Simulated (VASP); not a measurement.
VASP runs on PtTe₂ (1T layered) share one base input (PBE GGA, plane waves, VASP's PBE PAW potentials (set 64)) and change the settings named in each case.

### POSCAR
```
PtTe2
1
    2.0553000000    -3.5598840000     0.0000000000
    2.0553000000     3.5598840000     0.0000000000
    0.0000000000     0.0000000000     5.3244000000
Te Pt
2 1
Direct
  0.3333330000   0.6666670000   0.2540000000
  0.6666670000   0.3333330000   0.7460000000
  0.0000000000   0.0000000000   0.0000000000
```

**KPOINTS**
```
K-points
0
gamma
8 8 5
```

### INCAR
```
SYSTEM = PtTe2
PREC = Accurate; ENCUT = 400; LREAL = .False.
LASPH = .True.
EDIFF = 1E-6; NELM = 100; ALGO = Normal
LMAXMIX = 6
ISMEAR = 1; SIGMA = 0.1
GGA = PE
ISIF = 2
LWAVE = .False.; LCHARG = .False.
```

POTCAR, in this order: Te Pt (PBE.64 set). Program: vasp_std.

```tsv
change	E(σ→0) (eV/atom)	−TS (eV)	irreducible k-points
base run	-4.5219	-0.0004	40
KGAMMA = .TRUE., KSPACING = 0.4, KPOINTS file removed	-4.5275	-0.0011	12
KGAMMA = .FALSE., KSPACING = 0.3, KPOINTS file removed	(withheld)	(withheld)	42
KGAMMA = .TRUE., KSPACING = 0.2, KPOINTS file removed	-4.5232	-0.0007	62
KGAMMA = .TRUE., KSPACING = 0.25, KPOINTS file removed	-4.5219	-0.0004	40
KGAMMA = .TRUE., KSPACING = 0.5, KPOINTS file removed	-4.5469	-0.0012	9
```

Problem. Some entries are withheld; supply them.

Solution. 
- KGAMMA = .FALSE., KSPACING = 0.3, KPOINTS file removed, E(σ→0) (eV/atom): -4.5187
- KGAMMA = .FALSE., KSPACING = 0.3, KPOINTS file removed, −TS (eV): 0.0000

Unless said otherwise, spin-orbit coupling is left out, though it shifts the bands of the heavy elements here.

Left out are runs that ran out of time, are held back, or changed the cell or the kind of run, fixed moments of cells without a moment, rows past the twelfth, gaps on odd meshes, pressures of charged cells and columns that move by less than the noise.

The compound is PtTe2 in the 1T layered structure. The cell was not relaxed at this level.
